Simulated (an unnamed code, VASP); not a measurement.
# Cross-check of PtS2 between VASP and the unnamed code, part 2 of 3

One calculation is typed for both programs; each brings its own data sets. How far apart do they land? The cell is taken from a series of runs on this material, whose earlier steps may have relaxed, scaled, displaced or heated it; both programs get it as it stands.

VASP 6.6.1 and the unnamed code.

So far: Starting point; the unnamed code: zone-centre phonons, PBEsol, pair 1.

## (3) VASP: zone-centre phonons, PBEsol, pair 1

Level of this step: PBEsol; plane waves and PAW (Pt, S) (VASP).

The same cell, functional and mesh now go to VASP, with its own data sets.

Lines of VASP's logs that name or quote its potential files are left out.

INCAR reads:

```
SYSTEM = PtS2
PREC = Accurate
ENCUT = 500
EDIFF = 1E-08
NELM = 120
ISMEAR = 0
SIGMA = 0.01
LREAL = .FALSE.
ALGO = Normal
GGA = PS
NBANDS = 17
LASPH = .TRUE.
LORBIT = 11
LWAVE = .FALSE.
LCHARG = .FALSE.
ISIF = 2
IBRION = 8
GGA_COMPAT = .FALSE.
EFERMI = MIDGAP
NELMDL = -8
KPAR = 2
```

POSCAR reads:

```
PtS2
1.0
    3.6772826325      0.0000000000      0.0000000000
   -1.8386413162      3.1846201767      0.0000000000
    0.0000000000      0.0000000000     29.5040000000
Pt S
1 2
Direct
    0.0000000000      0.0000000000      0.3389370933
    0.3333333333      0.6666666667      0.3774305348
    0.6666666667      0.3333333333      0.3004436518
```

KPOINTS reads:

```
Automatic mesh
0
Gamma
9 9 1
0 0 0
```

The projector-augmented-wave data sets are Pt and S (PBE family, release 64).

Command:

```sh
mpirun -np 2 vasp_std
```

Numbers of over 12 decimals in the logs are rounded to 6 here.

The program printed:

```text
[banner, memory and clock lines left out]
running    2 mpi-ranks, on    1 nodes
 distrk:  each k-point on    1 cores,    2 groups
 distr:  one band on    1 cores,    1 groups

 POSCAR found type information on POSCAR PtS
 POSCAR found :  2 types and       3 ions
|                                                                             |
|               ----> ADVICE to this user running VASP <----                  |
|                                                                             |
|     You enforced a specific xc type in the INCAR file but a different       |
|     [... a line on the potential file left out ...]
|     I HOPE YOU KNOW WHAT YOU ARE DOING!                                     |
|                                                                             |

 LDA part: xc-table for (Slater+PW92), standard interpolation
 POSCAR, INCAR and KPOINTS ok, starting setup
 FFT: planning ... GRIDC
 FFT: planning ... GRID_SOFT
 FFT: planning ... GRID
 WAVECAR not read
 entering main loop
       N       E                     dE             d eps       ncg     rms          rms(c)
DAV:   1     0.176088863675E+03    0.17609E+03   -0.67102E+03   408   0.877E+02
DAV:   2     0.306223961494E+01   -0.17303E+03   -0.16418E+03   702   0.160E+02
DAV:   3    -0.178416010514E+02   -0.20904E+02   -0.20770E+02   519   0.727E+01
DAV:   4    -0.182134533832E+02   -0.37185E+00   -0.37104E+00   583   0.118E+01
DAV:   5    -0.182221348181E+02   -0.86814E-02   -0.86792E-02   565   0.173E+00
DAV:   6    -0.182224610788E+02   -0.32626E-03   -0.32626E-03   621   0.316E-01
DAV:   7    -0.182224707212E+02   -0.96424E-05   -0.96425E-05   583   0.488E-02
DAV:   8    -0.182224712923E+02   -0.57104E-06   -0.57103E-06   638   0.106E-02    0.167E+01
DAV:   9    -0.171211461785E+02    0.11013E+01   -0.80750E+00   505   0.259E+01    0.109E+01
DAV:  10    -0.168874451462E+02    0.23370E+00   -0.21675E+00   473   0.145E+01    0.434E+00
DAV:  11    -0.168228347980E+02    0.64610E-01   -0.16914E-01   516   0.371E+00    0.956E-01
DAV:  12    -0.168162089254E+02    0.66259E-02   -0.30921E-02   544   0.153E+00    0.264E-01
DAV:  13    -0.168164483546E+02   -0.23943E-03   -0.21060E-03   560   0.323E-01    0.261E-01
DAV:  14    -0.168167003790E+02   -0.25202E-03   -0.74967E-04   547   0.244E-01    0.188E-01
[...]
DAV:  23    -0.168166651939E+02   -0.40452E-06   -0.22584E-08   455   0.868E-04    0.136E-03
DAV:  24    -0.168166659227E+02   -0.72880E-06   -0.98152E-09   435   0.437E-04    0.587E-04
DAV:  25    -0.168166662896E+02   -0.36684E-06   -0.10974E-08   425   0.469E-04    0.508E-04
DAV:  26    -0.168166664153E+02   -0.12577E-06   -0.16788E-09   445   0.211E-04    0.112E-04
DAV:  27    -0.168166664596E+02   -0.44228E-07   -0.88584E-11   454   0.826E-05    0.621E-05
DAV:  28    -0.168166664995E+02   -0.39922E-07   -0.77399E-11   442   0.654E-05    0.365E-05
DAV:  29    -0.168166665145E+02   -0.14983E-07    0.16202E-10   452   0.355E-05    0.421E-05
DAV:  30    -0.168166665212E+02   -0.67628E-08    0.18708E-10   426   0.249E-05
   1 F= -.16816667E+02 E0= -.16816667E+02  d E =0.000000E+00
 Linear response reoptimize wavefunctions to high precision
DAV:   1    -0.168166665214E+02   -0.16144E-09    0.24842E-10   458   0.207E-05
DAV:   2    -0.168166665214E+02   -0.16371E-10    0.26194E-10   470   0.578E-06
 Linear response DOF=           4
 Linear response progress:
  Degree of freedom:   1/  4
       N       E                     dE             d eps       ncg     rms          rms(c)
RMM:   1    -0.253097160841E+00   -0.25310E+00   -0.25552E-01  1547   0.336E+00
RMM:   2    -0.243863787897E+00    0.92334E-02   -0.86806E-03  1329   0.570E-01    0.236E-01
RMM:   3    -0.243509709907E+00    0.35408E-03   -0.56576E-04  1305   0.143E-01    0.144E-01
RMM:   4    -0.243951816863E+00   -0.44211E-03   -0.93793E-04  1360   0.166E-01    0.257E-02
RMM:   5    -0.243914429640E+00    0.37387E-04   -0.79704E-05  1368   0.555E-02    0.101E-02
RMM:   6    -0.243929170432E+00   -0.14741E-04   -0.60083E-06  1466   0.147E-02    0.198E-03
RMM:   7    -0.243916998986E+00    0.12171E-04   -0.15612E-06  1487   0.673E-03    0.121E-03
RMM:   8    -0.243908677598E+00    0.83214E-05   -0.10606E-06  1464   0.230E-03    0.163E-04
RMM:   9    -0.243907525939E+00    0.11517E-05   -0.15301E-06  1550   0.527E-04    0.109E-04
RMM:  10    -0.243907566892E+00   -0.40953E-07   -0.22539E-07  1519   0.183E-04    0.392E-05
RMM:  11    -0.243907752746E+00   -0.18585E-06   -0.11899E-07  1580   0.464E-05    0.317E-05
RMM:  12    -0.243908027710E+00   -0.27496E-06   -0.23129E-08  1498   0.653E-05    0.452E-06
RMM:  13    -0.243908083979E+00   -0.56269E-07   -0.56756E-08  1571   0.218E-05    0.401E-06
RMM:  14    -0.243908056170E+00    0.27809E-07   -0.60377E-09  1540   0.112E-05    0.976E-07
RMM:  15    -0.243908054661E+00    0.15092E-08   -0.66379E-09  1497   0.879E-06    0.177E-07
 first order change of Fermi-energy   0.22107E-05
 force on displaced ion       1 direction 1 : -14.559   0.000   0.000
 Linear response progress:
  Degree of freedom:   2/  4
       N       E                     dE             d eps       ncg     rms          rms(c)
RMM:   1    -0.295610792384E+00   -0.29561E+00   -0.26063E-01   772   0.337E+00
RMM:   2    -0.286496780895E+00    0.91140E-02   -0.93336E-03   648   0.613E-01    0.257E-01
RMM:   3    -0.285877394130E+00    0.61939E-03   -0.11149E-03   643   0.193E-01    0.140E-01
RMM:   4    -0.286194893670E+00   -0.31750E-03   -0.11155E-03   707   0.177E-01    0.389E-02
RMM:   5    -0.286268269303E+00   -0.73376E-04   -0.40207E-05   712   0.412E-02    0.201E-02
RMM:   6    -0.286255053193E+00    0.13216E-04   -0.22863E-05   705   0.236E-02    0.566E-03
RMM:   7    -0.286239335372E+00    0.15718E-04   -0.21854E-06   732   0.682E-03    0.258E-03
RMM:   8    -0.286212464214E+00    0.26871E-04   -0.25119E-08   735   0.217E-03    0.366E-04
RMM:   9    -0.286212804618E+00   -0.34040E-06    0.20002E-08   744   0.573E-04    0.171E-04
RMM:  10    -0.286213119540E+00   -0.31492E-06    0.41493E-08   732   0.567E-04    0.130E-04
RMM:  11    -0.286212171813E+00    0.94773E-06    0.29718E-07   748   0.220E-04    0.829E-05
RMM:  12    -0.286212214954E+00   -0.43141E-07    0.99992E-08   739   0.291E-04    0.390E-05
RMM:  13    -0.286212417774E+00   -0.20282E-06    0.26998E-07   774   0.122E-04    0.336E-05
RMM:  14    -0.286212121525E+00    0.29625E-06    0.20153E-07   774   0.155E-04    0.228E-05
RMM:  15    -0.286212171747E+00   -0.50222E-07    0.41514E-07   778   0.421E-05    0.157E-05
RMM:  16    -0.286212278959E+00   -0.10721E-06   -0.10924E-09   805   0.895E-05    0.608E-06
RMM:  17    -0.286212286327E+00   -0.73683E-08    0.18687E-07   784   0.314E-05    0.547E-06
RMM:  18    -0.286212244117E+00    0.42210E-07    0.14823E-07   789   0.314E-05    0.206E-06
RMM:  19    -0.286212256039E+00   -0.11923E-07    0.49591E-08   756   0.130E-05    0.120E-06
RMM:  20    -0.286212259813E+00   -0.37740E-08   -0.21553E-08   721   0.116E-05    0.374E-07
 first order change of Fermi-energy   0.87468E-03
 force on displaced ion       1 direction 3 :  -0.000   0.000 -18.298
 Linear response progress:
  Degree of freedom:   3/  4
       N       E                     dE             d eps       ncg     rms          rms(c)
RMM:   1    -0.999046651690E-01   -0.99905E-01    0.20744E-02  3410   0.204E+00
RMM:   2    -0.979007162146E-01    0.20039E-02   -0.26576E-03  2328   0.330E-01    0.156E-01
RMM:   3    -0.979499670729E-01   -0.49251E-04   -0.10287E-04  2269   0.693E-02    0.847E-02
RMM:   4    -0.980751790397E-01   -0.12521E-03   -0.27893E-05  2419   0.383E-02    0.110E-02
RMM:   5    -0.980583470799E-01    0.16832E-04    0.14361E-06  2511   0.835E-03    0.413E-03
RMM:   6    -0.980412433670E-01    0.17104E-04   -0.68406E-07  2516   0.314E-03    0.102E-03
RMM:   7    -0.980470142014E-01   -0.57708E-05   -0.18265E-07  2513   0.104E-03    0.225E-04
RMM:   8    -0.980475208185E-01   -0.50662E-06    0.22753E-07  2590   0.291E-04    0.755E-05
RMM:   9    -0.980473869177E-01    0.13390E-06   -0.10575E-07  2535   0.986E-05    0.357E-05
RMM:  10    -0.980473998397E-01   -0.12922E-07    0.73140E-09  2521   0.686E-05    0.877E-06
RMM:  11    -0.980474889387E-01   -0.89099E-07   -0.36095E-08  2672   0.229E-05    0.525E-06
RMM:  12    -0.980475159454E-01   -0.27007E-07   -0.38413E-08  2398   0.173E-05    0.103E-06
RMM:  13    -0.980475201955E-01   -0.42501E-08   -0.21435E-08  2559   0.110E-05    0.475E-07
 first order change of Fermi-energy   0.21307E-03
 force on displaced ion       2 direction 1 :  -8.566   0.000   0.002
 Linear response progress:
  Degree of freedom:   4/  4
       N       E                     dE             d eps       ncg     rms          rms(c)
RMM:   1    -0.140933439429E+00   -0.14093E+00   -0.25359E-03   957   0.195E+00
RMM:   2    -0.138126651440E+00    0.28068E-02   -0.26290E-03   676   0.323E-01    0.227E-01
RMM:   3    -0.137885751404E+00    0.24090E-03   -0.28484E-04   692   0.856E-02    0.139E-01
RMM:   4    -0.137793643616E+00    0.92108E-04   -0.10137E-04   722   0.627E-02    0.259E-02
RMM:   5    -0.137831056044E+00   -0.37412E-04   -0.37962E-05   731   0.349E-02    0.128E-02
RMM:   6    -0.137847439815E+00   -0.16384E-04   -0.18379E-06   738   0.762E-03    0.466E-03
RMM:   7    -0.137861786412E+00   -0.14347E-04   -0.79516E-07   739   0.389E-03    0.101E-03
RMM:   8    -0.137858707122E+00    0.30793E-05   -0.57043E-08   725   0.119E-03    0.459E-04
RMM:   9    -0.137859771171E+00   -0.10640E-05    0.27329E-08   736   0.545E-04    0.185E-04
RMM:  10    -0.137861434465E+00   -0.16633E-05   -0.19855E-08   721   0.215E-04    0.131E-04
RMM:  11    -0.137864568109E+00   -0.31336E-05   -0.43027E-08   736   0.415E-04    0.790E-05
RMM:  12    -0.137865072916E+00   -0.50481E-06   -0.24059E-07   768   0.186E-04    0.603E-05
RMM:  13    -0.137865816397E+00   -0.74348E-06    0.21324E-07   752   0.171E-04    0.268E-05
RMM:  14    -0.137866006367E+00   -0.18997E-06    0.77442E-07   795   0.135E-04    0.205E-05
RMM:  15    -0.137866085471E+00   -0.79104E-07    0.43562E-08   786   0.602E-05    0.832E-06
RMM:  16    -0.137866115352E+00   -0.29880E-07   -0.21912E-07   798   0.570E-05    0.435E-06
RMM:  17    -0.137866122083E+00   -0.67316E-08    0.71574E-08   792   0.330E-05    0.284E-06
 first order change of Fermi-energy  -0.75086E+00
 force on displaced ion       2 direction 3 :  -0.000  -0.000 -10.384
 Linear response finished
```

From OUTCAR (step 3):

```text
ion  position               nearest neighbor table
   1  0.000  0.000  0.339-   3 2.41   2 2.41   3 2.41   2 2.41   3 2.41   2 2.41
   2  0.333  0.667  0.377-   1 2.41   1 2.41   1 2.41
   3  0.667  0.333  0.300-   1 2.41   1 2.41   1 2.41

  LATTYP: Found a hexagonal cell.
 ALAT       =     3.6772826325
 C/A-ratio  =     8.0233158418

 Subroutine GETGRP returns: Found 12 space group operations
 (whereof  6 operations were pure point group operations)

The static configuration has the point symmetry C_3v.
 The point group associated with its full space group is D_3d.

 Found     12 irreducible k-points:

   k-points           NKPTS =     12   k-points in BZ     NKDIM =     12   number of bands    NBANDS=     17

   dimension x,y,z NGX =    28 NGY =   28 NGZ =  216
   dimension x,y,z NGXF=    56 NGYF=   56 NGZF=  432

   ENCUT  =  500.0 eV  36.75 Ry    6.06 a.u.   6.70  6.70 53.79*2*pi/ulx,y,z

   NELECT =      22.0000    total number of electrons

 k-points in reciprocal lattice and weights: Automatic mesh
   0.00000000  0.00000000  0.00000000       0.012
   0.11111111  0.00000000  0.00000000       0.074
   0.22222222 -0.00000000  0.00000000       0.074
   0.33333333 -0.00000000  0.00000000       0.074
   0.44444444 -0.00000000  0.00000000       0.074
   0.11111111  0.11111111  0.00000000       0.074
   0.22222222  0.11111111  0.00000000       0.148
   0.33333333  0.11111111  0.00000000       0.148
   0.44444444  0.11111111  0.00000000       0.074
   0.22222222  0.22222222  0.00000000       0.074
   0.33333333  0.22222222  0.00000000       0.148
   0.33333333  0.33333333  0.00000000       0.025

 average (electrostatic) potential at core
       1 -78.3871       2 -95.6560       3 -95.6560

  Total       -3.0950844     -3.0950844     -0.0625944     -0.0000000      0.0000000      0.0000000
  in kB      -14.3521687    -14.3521687     -0.2902554     -0.0000000      0.0000000      0.0000000
  external PRESSURE =      -9.6648643 kB  Pullay stress =       0.0000000 kB

  energy-cutoff  :      500.00
  volume of cell :      345.51
      direct lattice vectors                 reciprocal lattice vectors
     3.677282632  0.000000000  0.000000000     0.271939935  0.157004595  0.000000000
    -1.838641316  3.184620177  0.000000000     0.000000000  0.314009189  0.000000000
     0.000000000  0.000000000 29.504000000     0.000000000  0.000000000  0.033893709

 POSITION                                       TOTAL-FORCE (eV/Angst)
 -----------------------------------------------------------------------------------
      0.00000      0.00000     10.00000         0.000000      0.000000      0.000000
     -0.00000      2.12308     11.13571         0.000000     -0.000000     -0.014569
      1.83864      1.06154      8.86429        -0.000000      0.000000      0.014569
 -----------------------------------------------------------------------------------
    total drift:                                0.000000     -0.000000     -0.000016

 Eigenvectors and eigenvalues of the dynamical matrix
 ----------------------------------------------------

   1 f  =    9.620756 THz    60.448991 2PiTHz  320.913868 cm-1    39.788231 meV
             X         Y         Z           dx          dy          dz
      0.000000  0.000000 10.000000    -0.000000   -0.000000   -0.497667
     -0.000000  2.123080 11.135710    -0.000000   -0.000000    0.613322
      1.838641  1.061540  8.864290     0.000000    0.000000    0.613322

   2 f  =    9.415764 THz    59.160988 2PiTHz  314.076069 cm-1    38.940452 meV
             X         Y         Z           dx          dy          dz
      0.000000  0.000000 10.000000    -0.000000   -0.000000   -0.000000
     -0.000000  2.123080 11.135710    -0.000000   -0.000000    0.707107
      1.838641  1.061540  8.864290     0.000000    0.000000   -0.707107

   3 f  =    8.668276 THz    54.464385 2PiTHz  289.142566 cm-1    35.849093 meV
             X         Y         Z           dx          dy          dz
      0.000000  0.000000 10.000000    -0.000000   -0.000000   -0.000000
     -0.000000  2.123080 11.135710     0.241580    0.664559    0.000000
      1.838641  1.061540  8.864290    -0.241580   -0.664559    0.000000

   4 f  =    8.668276 THz    54.464385 2PiTHz  289.142566 cm-1    35.849093 meV
             X         Y         Z           dx          dy          dz
      0.000000  0.000000 10.000000     0.000000   -0.000000    0.000000
     -0.000000  2.123080 11.135710    -0.664559    0.241580   -0.000000
      1.838641  1.061540  8.864290     0.664559   -0.241580    0.000000

   5 f  =    8.583098 THz    53.929192 2PiTHz  286.301317 cm-1    35.496823 meV
             X         Y         Z           dx          dy          dz
      0.000000  0.000000 10.000000    -0.169995   -0.467642    0.000000
     -0.000000  2.123080 11.135710     0.209548    0.576451   -0.000000
      1.838641  1.061540  8.864290     0.209548    0.576451   -0.000000

   6 f  =    8.583098 THz    53.929192 2PiTHz  286.301317 cm-1    35.496823 meV
             X         Y         Z           dx          dy          dz
      0.000000  0.000000 10.000000    -0.467642    0.169995    0.000000
     -0.000000  2.123080 11.135710     0.576451   -0.209548   -0.000000
      1.838641  1.061540  8.864290     0.576451   -0.209548    0.000000

   7 f/i=    0.001749 THz     0.010986 2PiTHz    0.058325 cm-1     0.007231 meV
             X         Y         Z           dx          dy          dz
      0.000000  0.000000 10.000000    -0.867256   -0.016707   -0.000000
     -0.000000  2.123080 11.135710    -0.351778   -0.006777   -0.000000
      1.838641  1.061540  8.864290    -0.351778   -0.006777   -0.000000

   8 f/i=    0.001749 THz     0.010986 2PiTHz    0.058325 cm-1     0.007231 meV
             X         Y         Z           dx          dy          dz
      0.000000  0.000000 10.000000     0.016707   -0.867256    0.000000
     -0.000000  2.123080 11.135710     0.006777   -0.351778    0.000000
      1.838641  1.061540  8.864290     0.006777   -0.351778    0.000000

   9 f/i=    0.002914 THz     0.018311 2PiTHz    0.097211 cm-1     0.012053 meV
             X         Y         Z           dx          dy          dz
      0.000000  0.000000 10.000000    -0.000000    0.000000    0.867368
     -0.000000  2.123080 11.135710    -0.000000    0.000000    0.351904
      1.838641  1.061540  8.864290    -0.000000    0.000000    0.351904

 ELASTIC MODULI CONTR FROM IONIC RELAXATION (kBar)
 Direction    XX          YY          ZZ          XY          YZ          ZX
 --------------------------------------------------------------------------------
 XX        -136.9409    -92.5221   -126.5288     -0.0000     52.8849      0.0000
 YY         -92.5221   -136.9409   -126.5288     -0.0000    -52.8849     -0.0000
 ZZ        -126.5288   -126.5288   -139.5391     -0.0000     -0.0000     -0.0000
 XY          -0.0000     -0.0000     -0.0000    -22.2094     -0.0000     48.1509
 YZ          52.8849    -52.8849     -0.0000     -0.0000   -125.9289     -0.0000
 ZX           0.0000     -0.0000     -0.0000     48.1509     -0.0000   -104.3930
 --------------------------------------------------------------------------------
```

## (4) Side by side

Known differences besides the potentials themselves: fixed occupations in the unnamed code, narrow Gaussian smearing in VASP; the unnamed code cuts the interaction across the vacuum, VASP repeats the sheet without a dipole correction; the data sets hold 30 valence electrons in the unnamed code (on its PAW soft_1 files) and 22 in VASP; the cutoff is 420 eV in the unnamed code and 500 eV in VASP; the unnamed code makes its cores anew for this functional, VASP keeps those of its PBE data sets. Total energies have different zeros and are not compared.

Both answers:

| quantity | unnamed code | VASP | difference |
| --- | --- | --- | --- |
| optical mode 1 to 2 (cm⁻¹) | 286.2 | 286.3 | -0.04 % |
| optical mode 3 to 4 (cm⁻¹) | 289.6 | 289.1 | +0.17 % |
| optical mode 5 (cm⁻¹) | 313.9 | 314.1 | -0.06 % |
| optical mode 6 (cm⁻¹) | 320.4 | 320.9 | -0.16 % |

Modes are paired by rising frequency, not by their patterns, so a pair may set unlike modes beside each other; they are those without the splitting of longitudinal modes. Where the cell holds vacuum, a pressure given here is an average over it and none of the material.

(Continued in part 3 of 3.)

[Lines on the potential files, build, host, timing and source positions are cut from VASP's logs without a mark.]

[Logs are printed without paths, hosts, clocks, repeated set-up lines and the standing remarks that a program may print on its own settings, such as how far it seeks lower states.]

[Hosts, paths, dates, database ids (printed as entryN), source tags and the programs' standing remarks are cut or masked in the printed files.]

[VASP runs that did not converge can be left out without a line of their own.]
